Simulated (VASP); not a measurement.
Calculation: PBE GGA, VASP's PBE PAW potentials (set 64) (plane waves; VASP 6.6.1).

VASP input:

### POSCAR
```
Dy
1
    3.5093950000     0.0000000000     0.0000000000
   -1.7546980000     3.0392250000     0.0000000000
    0.0000000000     0.0000000000    11.2387600000
Dy
4
Direct
  0.0000000000   0.0000000000   0.0000000000
  0.0000000000   0.0000000000   0.5000000000
  0.3333330000   0.6666670000   0.2500000000
  0.6666670000   0.3333330000   0.7500000000
```

**INCAR**
```
ISPIN = 2
LWAVE = .FALSE.
SYSTEM = Dy
ISIF = 2   ! forces and stress, cell fixed
ISMEAR = -1
LREAL = .FALSE.
LASPH = .TRUE.   ! aspherical one-centre terms
LMAXMIX = 6
ALGO = Normal
GGA = PE   ! PBE
EDIFF = 1E-6   ! SCF stop (eV)
PREC = Accurate
LCHARG = .FALSE.
ENCUT = 300   ! plane-wave cut-off (eV)
SIGMA = 0.1
NELM = 100
LORBIT = 11   ! lm-projected
```

### KPOINTS
```
Automatic mesh
0
Gamma
5 5 2
0 0 0
```

POTCAR, in this order: Dy (PBE.64 set). Program: vasp_std. The INCAR's line for the spin-polarised start is left out here.

Output of the run:

### OSZICAR
```
...
DAV:  12    -0.745111051880E+02    0.74230E+01   -0.93622E-01  3080   0.576E+00    0.253E+02
DAV:  13    -0.769725151514E+02   -0.24614E+01   -0.96838E-02  3482   0.197E+00    0.253E+02
DAV:  14    -0.604033294286E+02    0.16569E+02   -0.12285E+01  2708   0.212E+01    0.191E+02
DAV:  15    -0.613114792206E+02   -0.90815E+00   -0.29980E+00  3678   0.202E+01    0.138E+02
DAV:  16    -0.777584336834E+02   -0.16447E+02   -0.51253E+01  2730   0.454E+01    0.160E+02
DAV:  17    -0.723526894497E+02    0.54057E+01   -0.49460E+00  4040   0.904E+00    0.166E+02
DAV:  18    -0.583881499183E+02    0.13965E+02   -0.20715E+00  3740   0.800E+00    0.127E+02
DAV:  19    -0.527416160932E+02    0.56465E+01   -0.57238E-01  3962   0.593E+00    0.117E+02
DAV:  20    -0.465889767720E+02    0.61526E+01   -0.13322E+00  3364   0.107E+01    0.901E+01
DAV:  21    -0.457267835159E+02    0.86219E+00   -0.20151E+00  3886   0.117E+01    0.738E+01
DAV:  22    -0.424357953094E+02    0.32910E+01   -0.28534E+00  3634   0.138E+01    0.601E+01
DAV:  23    -0.394820212965E+02    0.29538E+01   -0.13435E+00  4098   0.130E+01    0.559E+01
DAV:  24    -0.339820521424E+02    0.55000E+01   -0.13199E+00  3838   0.149E+01    0.523E+01
DAV:  25    -0.309724945093E+02    0.30096E+01   -0.98066E-01  3918   0.156E+01    0.467E+01
DAV:  26    -0.300758934567E+02    0.89660E+00   -0.60311E+00  3924   0.109E+01    0.344E+01
DAV:  27    -0.309642308459E+02   -0.88834E+00   -0.16690E+00  4172   0.872E+00    0.364E+01
DAV:  28    -0.308420918053E+02    0.12214E+00   -0.31965E-01  3968   0.229E+00    0.357E+01
DAV:  29    -0.306565222793E+02    0.18557E+00   -0.48470E-02  3882   0.160E+00    0.342E+01
DAV:  30    -0.306291340459E+02    0.27388E-01   -0.11897E-02  4026   0.971E-01    0.349E+01
DAV:  31    -0.303597296973E+02    0.26940E+00   -0.76053E-01  3296   0.582E+00    0.386E+01
DAV:  32    -0.305077323318E+02   -0.14800E+00   -0.43563E-02  3478   0.144E+00    0.391E+01
DAV:  33    -0.304513225771E+02    0.56410E-01   -0.15155E-02  3932   0.834E-01    0.400E+01
DAV:  34    -0.306238360469E+02   -0.17251E+00   -0.81557E-02  3354   0.208E+00    0.407E+01
DAV:  35    -0.306184971467E+02    0.53389E-02   -0.75166E-03  3250   0.524E-01    0.407E+01
DAV:  36    -0.306225864718E+02   -0.40893E-02   -0.37748E-03  3904   0.436E-01    0.404E+01
DAV:  37    -0.306472548102E+02   -0.24668E-01   -0.41457E-02  3232   0.152E+00    0.412E+01
DAV:  38    -0.305634224640E+02    0.83832E-01   -0.28756E+00  3418   0.104E+01    0.391E+01
DAV:  39    -0.308457026066E+02   -0.28228E+00   -0.81825E-01  3390   0.747E+00    0.444E+01
DAV:  40    -0.309051723229E+02   -0.59470E-01   -0.20898E-01  3702   0.336E+00    0.438E+01
DAV:  41    -0.309549042851E+02   -0.49732E-01   -0.25340E-02  3474   0.128E+00    0.437E+01
DAV:  42    -0.308413822947E+02    0.11352E+00   -0.39319E-01  3582   0.335E+00    0.425E+01
DAV:  43    -0.307959247200E+02    0.45458E-01   -0.77710E-01  3266   0.568E+00    0.414E+01
DAV:  44    -0.308381414107E+02   -0.42217E-01   -0.39073E-01  3420   0.611E+00    0.371E+01
DAV:  45    -0.313286760397E+02   -0.49053E+00   -0.41887E-01  3638   0.932E+00    0.424E+01
DAV:  46    -0.314057709243E+02   -0.77095E-01   -0.13104E-01  3970   0.316E+00    0.423E+01
DAV:  47    -0.311612617226E+02    0.24451E+00   -0.17559E-01  3590   0.790E+00    0.398E+01
DAV:  48    -0.308269452906E+02    0.33432E+00   -0.41450E-01  3830   0.604E+00    0.369E+01
DAV:  49    -0.308419673244E+02   -0.15022E-01   -0.36192E-01  3528   0.501E+00    0.356E+01
DAV:  50    -0.308008802162E+02    0.41087E-01   -0.86982E-02  4068   0.180E+00    0.346E+01
DAV:  51    -0.345120996590E+02   -0.37112E+01   -0.15513E+01  3062   0.449E+01    0.628E+01
DAV:  52    -0.359304566923E+02   -0.14184E+01   -0.11386E+00  3570   0.134E+01    0.668E+01
DAV:  53    -0.355002662484E+02    0.43019E+00   -0.32216E-01  3996   0.684E+00    0.648E+01
DAV:  54    -0.356493818159E+02   -0.14912E+00   -0.58433E-01  3962   0.510E+00    0.632E+01
DAV:  55    -0.358138305115E+02   -0.16445E+00   -0.10553E-01  3550   0.241E+00    0.632E+01
DAV:  56    -0.336743293901E+02    0.21395E+01   -0.75319E-01  3328   0.114E+01    0.560E+01
DAV:  57    -0.333637840428E+02    0.31055E+00   -0.37917E-01  3514   0.728E+00    0.543E+01
DAV:  58    -0.308881378592E+02    0.24756E+01   -0.13099E+00  3050   0.219E+01    0.408E+01
DAV:  59    -0.305753625608E+02    0.31278E+00   -0.64799E-01  3472   0.533E+00    0.390E+01
DAV:  60    -0.303798715765E+02    0.19549E+00   -0.89607E-02  3574   0.378E+00    0.375E+01
DAV:  61    -0.268554447700E+02    0.35244E+01   -0.81656E+00  3158   0.477E+01    0.401E+01
DAV:  62    -0.314782065241E+02   -0.46228E+01   -0.77525E+00  3482   0.249E+01    0.213E+01
DAV:  63    -0.303166520026E+02    0.11616E+01   -0.20128E+00  3216   0.224E+01    0.173E+01
DAV:  64    -0.291858926603E+02    0.11308E+01   -0.25672E+00  3632   0.186E+01    0.340E+01
DAV:  65    -0.306760400069E+02   -0.14901E+01   -0.13876E+00  3796   0.746E+00    0.369E+01
DAV:  66    -0.297281681285E+02    0.94787E+00   -0.40490E-01  3334   0.720E+00    0.327E+01
DAV:  67    -0.295639584858E+02    0.16421E+00   -0.34105E-01  3732   0.610E+00    0.320E+01
DAV:  68    -0.291001216593E+02    0.46384E+00   -0.21658E-01  3852   0.303E+00    0.287E+01
DAV:  69    -0.288938063618E+02    0.20632E+00   -0.31263E-01  3500   0.315E+00    0.282E+01
DAV:  70    -0.291276572502E+02   -0.23385E+00   -0.86311E-02  3558   0.315E+00    0.296E+01
DAV:  71    -0.252960190747E+02    0.38316E+01   -0.30843E+00  3330   0.141E+01    0.165E+01
DAV:  72    -0.233012837833E+02    0.19947E+01   -0.39200E-01  3702   0.105E+01    0.175E+01
DAV:  73    -0.222876809883E+02    0.10136E+01   -0.16976E-01  3818   0.529E+00    0.182E+01
DAV:  74    -0.213283488385E+02    0.95933E+00   -0.13381E-01  3584   0.841E+00    0.191E+01
DAV:  75    -0.213813049177E+02   -0.52956E-01   -0.82515E-02  3692   0.152E+00    0.187E+01
DAV:  76    -0.290668232267E+02   -0.76855E+01   -0.32080E+00  3264   0.352E+01    0.151E+01
DAV:  77    -0.303566938101E+02   -0.12899E+01   -0.60258E-01  3768   0.113E+01    0.148E+01
DAV:  78    -0.299766294840E+02    0.38006E+00   -0.21793E-01  3852   0.816E+00    0.152E+01
DAV:  79    -0.301748016931E+02   -0.19817E+00   -0.10798E-01  3852   0.706E+00    0.156E+01
DAV:  80    -0.301670543797E+02    0.77473E-02   -0.99481E-02  3762   0.394E+00    0.159E+01
DAV:  81    -0.309743944446E+02   -0.80734E+00   -0.82436E-01  3388   0.216E+01    0.183E+01
DAV:  82    -0.309556178963E+02    0.18777E-01   -0.12843E-01  3626   0.711E+00    0.204E+01
DAV:  83    -0.304237230683E+02    0.53189E+00   -0.60232E-02  3910   0.774E+00    0.203E+01
DAV:  84    -0.303499637861E+02    0.73759E-01   -0.19308E-01  3678   0.729E+00    0.172E+01
DAV:  85    -0.299136468043E+02    0.43632E+00   -0.25571E-01  3226   0.107E+01    0.153E+01
DAV:  86    -0.313441890413E+02   -0.14305E+01   -0.48373E+00  3278   0.149E+01    0.343E+01
DAV:  87    -0.312736386905E+02    0.70550E-01   -0.39874E-01  3476   0.108E+01    0.258E+01
DAV:  88    -0.309384948332E+02    0.33514E+00   -0.97705E-01  3594   0.117E+01    0.114E+01
DAV:  89    -0.309391760940E+02   -0.68126E-03   -0.64342E-01  3660   0.741E+00    0.897E+00
DAV:  90    -0.310431615223E+02   -0.10399E+00   -0.41300E-01  3980   0.433E+00    0.923E+00
DAV:  91    -0.309611173202E+02    0.82044E-01   -0.57023E-01  3552   0.705E+00    0.161E+01
DAV:  92    -0.312122788113E+02   -0.25116E+00   -0.12983E-01  3498   0.335E+00    0.160E+01
DAV:  93    -0.310739128571E+02    0.13837E+00   -0.11786E-01  3336   0.715E+00    0.115E+01
DAV:  94    -0.311056913465E+02   -0.31778E-01   -0.65888E-02  3836   0.279E+00    0.978E+00
DAV:  95    -0.311304058681E+02   -0.24715E-01   -0.19836E-02  3758   0.131E+00    0.953E+00
DAV:  96    -0.311358628992E+02   -0.54570E-02   -0.14317E-01  3296   0.554E+00    0.101E+01
DAV:  97    -0.311528285609E+02   -0.16966E-01   -0.13638E-02  3642   0.107E+00    0.100E+01
DAV:  98    -0.311824112432E+02   -0.29583E-01   -0.69256E-03  3604   0.118E+00    0.100E+01
DAV:  99    -0.311780373988E+02    0.43738E-02   -0.17977E-03  3726   0.245E-01    0.998E+00
DAV: 100    -0.311709734481E+02    0.70640E-02   -0.30308E-03  3488   0.474E-01
   1 F= -.31170973E+02 E0= -.30741298E+02  d E =-.859352E+00  mag=    19.7136
```

OUTCAR:
```
------------------------ aborting loop EDIFF was not reached (unconverged)  ----------------------------
  FORCE on cell =-STRESS in cart. coord.  units (eV):
  Direction    XX          YY          ZZ          XY          YZ          ZX
  --------------------------------------------------------------------------------------
  Total        9.1831561      9.1831548      0.5909322     -0.0000015      0.0000000      0.0000000
  in kB      122.7408276    122.7408097      7.8983206     -0.0000202      0.0000000      0.0000000
  external PRESSURE =      84.4599860 kB  Pullay stress =       0.0000000 kB
  volume of cell :      119.87
      direct lattice vectors                 reciprocal lattice vectors
     3.509395000  0.000000000  0.000000000     0.284949400  0.164515672  0.000000000
    -1.754698000  3.039225000  0.000000000     0.000000000  0.329031250  0.000000000
     0.000000000  0.000000000 11.238760000     0.000000000  0.000000000  0.088977788
 POSITION                                       TOTAL-FORCE (eV/Angst)
 -----------------------------------------------------------------------------------
      0.00000      0.00000      0.00000         0.000000      0.000000      0.000000
      0.00000      0.00000      5.61938         0.000000      0.000000      0.000000
     -0.00000      2.02615      2.80969        -0.000000      0.000000     -0.000000
      1.75470      1.01307      8.42907         0.000000     -0.000000      0.000000
 -----------------------------------------------------------------------------------
    total drift:                                0.000000     -0.000000      0.000000
  FREE ENERGIE OF THE ION-ELECTRON SYSTEM (eV)
  ---------------------------------------------------
  free  energy   TOTEN  =       -31.1709734481 eV

  energy  without entropy=      -30.3116215705  energy(sigma->0) =      -30.74129751

 total charge

# of ion       s       p       d       f       tot
--------------------------------------------------
    1        2.167   5.778   0.530   9.339  17.815
    2        2.167   5.778   0.530   9.339  17.815
    3        2.169   5.774   0.516   9.439  17.898
    4        2.169   5.774   0.516   9.439  17.898
--------------------------------------------------
tot          8.673  23.104   2.093  37.556  71.426

 magnetization (x)

# of ion       s       p       d       f       tot
--------------------------------------------------
    1        0.011  -0.038   0.112   4.517   4.602
    2        0.011  -0.038   0.112   4.517   4.602
    3        0.010  -0.037   0.097   4.424   4.494
    4        0.010  -0.037   0.097   4.424   4.494
--------------------------------------------------
tot          0.042  -0.151   0.418  17.882  18.191
```
(Selected blocks of OUTCAR.)

**stdout**
```
...
DAV:  81    -0.309743944446E+02   -0.80734E+00   -0.82436E-01  3388   0.216E+01    0.183E+01
DAV:  82    -0.309556178963E+02    0.18777E-01   -0.12843E-01  3626   0.711E+00    0.204E+01
DAV:  83    -0.304237230683E+02    0.53189E+00   -0.60232E-02  3910   0.774E+00    0.203E+01
DAV:  84    -0.303499637861E+02    0.73759E-01   -0.19308E-01  3678   0.729E+00    0.172E+01
DAV:  85    -0.299136468043E+02    0.43632E+00   -0.25571E-01  3226   0.107E+01    0.153E+01
DAV:  86    -0.313441890413E+02   -0.14305E+01   -0.48373E+00  3278   0.149E+01    0.343E+01
DAV:  87    -0.312736386905E+02    0.70550E-01   -0.39874E-01  3476   0.108E+01    0.258E+01
DAV:  88    -0.309384948332E+02    0.33514E+00   -0.97705E-01  3594   0.117E+01    0.114E+01
DAV:  89    -0.309391760940E+02   -0.68126E-03   -0.64342E-01  3660   0.741E+00    0.897E+00
DAV:  90    -0.310431615223E+02   -0.10399E+00   -0.41300E-01  3980   0.433E+00    0.923E+00
DAV:  91    -0.309611173202E+02    0.82044E-01   -0.57023E-01  3552   0.705E+00    0.161E+01
DAV:  92    -0.312122788113E+02   -0.25116E+00   -0.12983E-01  3498   0.335E+00    0.160E+01
DAV:  93    -0.310739128571E+02    0.13837E+00   -0.11786E-01  3336   0.715E+00    0.115E+01
DAV:  94    -0.311056913465E+02   -0.31778E-01   -0.65888E-02  3836   0.279E+00    0.978E+00
DAV:  95    -0.311304058681E+02   -0.24715E-01   -0.19836E-02  3758   0.131E+00    0.953E+00
DAV:  96    -0.311358628992E+02   -0.54570E-02   -0.14317E-01  3296   0.554E+00    0.101E+01
DAV:  97    -0.311528285609E+02   -0.16966E-01   -0.13638E-02  3642   0.107E+00    0.100E+01
DAV:  98    -0.311824112432E+02   -0.29583E-01   -0.69256E-03  3604   0.118E+00    0.100E+01
DAV:  99    -0.311780373988E+02    0.43738E-02   -0.17977E-03  3726   0.245E-01    0.998E+00
DAV: 100    -0.311709734481E+02    0.70640E-02   -0.30308E-03  3488   0.474E-01

 -----------------------------------------------------------------------------
|                                                                             |
|           W    W    AA    RRRRR   N    N  II  N    N   GGGG   !!!           |
|           W    W   A  A   R    R  NN   N  II  NN   N  G    G  !!!           |
|           W    W  A    A  R    R  N N  N  II  N N  N  G       !!!           |
|           W WW W  AAAAAA  RRRRR   N  N N  II  N  N N  G  GGG   !            |
|           WW  WW  A    A  R   R   N   NN  II  N   NN  G    G                |
|           W    W  A    A  R    R  N    N  II  N    N   GGGG   !!!           |
|                                                                             |
|     The electronic self-consistency was not achieved in the given           |
|     number of steps (NELM). The forces and other quantities evaluated       |
|     might not be reliable so examine the results carefully. If you find     |
|     spurious results, we suggest increasing NELM, if you were close to      |
|     convergence or switching to a different ALGO or adjusting the           |
|     density mixing parameters otherwise.                                    |
|                                                                             |
 -----------------------------------------------------------------------------

   1 F= -.31170973E+02 E0= -.30741298E+02  d E =-.859352E+00  mag=    19.7136
```

Convergence was not reached in 100 steps, so the energy, moments and stress printed are those of a passing state, not of the ground state. The open 4f shell is treated as valence in plain PBE, with no Hubbard U and no spin–orbit coupling, which is a poor description of Dy's localised 4f electrons.

At this cut-off the stress carries a Pulay error, which pulls relaxed volumes low.  The run starts ferromagnetic, with 5 μB on each atom.

The structure comes from a computed database's Dy entry; how it stands against other phases isn't given here. The cell was not relaxed at this level. The k-mesh is coarse (spacing up to 0.41 per Å, 2π included), so the numbers may not be converged in it. The run is one of a series of settings (KPOINTS 5×5×2 Γ-centred mesh against the base run), some of them coarse on purpose.
